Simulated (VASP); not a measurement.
Here is the system:

```xyz
4
Lattice="1.8291 -3.1682 0.0000 1.8291 3.1682 0.0000 0.0000 0.0000 5.4944" Properties=species:S:1:pos:R:3 pbc="T T T"
Mn     0.0000     0.0000     2.7472
Mn     0.0000     0.0000     0.0000
As     1.8291     1.0561     1.3736
As     1.8291    -1.0561     4.1208
```
Starting moments (μB, in the order of the record's atoms Mn Mn As As): 2.8 2.8 -0.1 -0.1.

Level of theory: optB88-vdW, VASP's PBE PAW potentials (set 64) (plane waves; VASP). Settings: 520 eV cut-off, Gaussian smearing of 0.050 eV, potentials Mn_pv As.

### Question
Give the spin-up energies of bands 11 to 24 at the high-symmetry points, in eV from the Fermi level.

### Answer

| band | Γ | M | K | A | L | H |
|---|---|---|---|---|---|---|
| 11 | -4.21 | -4.09 | -5.01 | -3.46 | -3.50 | -4.75 |
| 12 | -3.32 | -3.90 | -3.76 | -3.46 | -3.50 | -4.75 |
| 13 | -2.74 | -3.41 | -3.76 | -3.46 | -3.34 | -3.46 |
| 14 | -2.74 | -3.39 | -2.62 | -3.46 | -3.34 | -3.46 |
| 15 | -2.45 | -2.18 | -2.43 | -2.28 | -2.23 | -2.26 |
| 16 | -2.45 | -2.10 | -1.97 | -2.28 | -2.23 | -2.26 |
| 17 | -1.42 | -1.88 | -1.97 | -2.28 | -1.97 | -1.89 |
| 18 | -1.42 | -1.86 | -1.64 | -2.28 | -1.97 | -1.89 |
| 19 | 0.08 | -1.75 | -1.64 | -0.68 | -1.64 | -1.16 |
| 20 | 0.62 | -1.47 | -1.32 | -0.68 | -1.64 | -1.16 |
| 21 | 0.62 | -1.28 | -0.16 | 2.35 | 0.76 | -1.14 |
| 22 | 1.80 | -0.07 | -0.16 | 2.35 | 0.76 | -1.14 |
| 23 | 3.25 | 1.59 | 0.72 | 2.35 | 1.78 | 3.22 |
| 24 | 3.25 | 3.63 | 0.72 | 2.35 | 1.78 | 3.22 |

### Question
Give the spin-down energies of bands 11 to 24 at the high-symmetry points, in eV from the Fermi level.

### Answer

| band | Γ | M | K | A | L | H |
|---|---|---|---|---|---|---|
| 11 | -3.14 | -3.31 | -4.43 | -2.23 | -2.58 | -4.47 |
| 12 | -1.42 | -3.27 | -3.07 | -2.23 | -2.58 | -4.47 |
| 13 | -0.43 | -2.96 | -3.07 | -2.23 | -2.38 | -2.31 |
| 14 | -0.43 | -2.12 | -2.55 | -2.23 | -2.38 | -2.31 |
| 15 | -0.21 | -1.58 | -0.35 | 0.17 | -0.22 | 0.27 |
| 16 | -0.21 | 0.48 | 0.46 | 0.17 | -0.22 | 0.27 |
| 17 | 0.61 | 0.52 | 0.46 | 0.17 | 0.72 | 0.33 |
| 18 | 0.61 | 0.57 | 0.90 | 0.17 | 0.72 | 0.33 |
| 19 | 1.13 | 0.65 | 0.91 | 0.72 | 0.85 | 1.02 |
| 20 | 1.13 | 1.22 | 0.91 | 0.72 | 0.85 | 1.02 |
| 21 | 1.69 | 1.22 | 1.67 | 3.29 | 2.09 | 1.33 |
| 22 | 2.54 | 1.93 | 1.67 | 3.29 | 2.09 | 1.33 |
| 23 | 4.15 | 3.38 | 2.42 | 3.29 | 3.13 | 4.22 |
| 24 | 4.46 | 4.64 | 2.42 | 3.29 | 3.13 | 4.22 |

It has no gap at this level: it comes out as a metal or semimetal.

The compound is MnAs in the NiAs type structure. It was relaxed first, which changed the volume by -7 %.
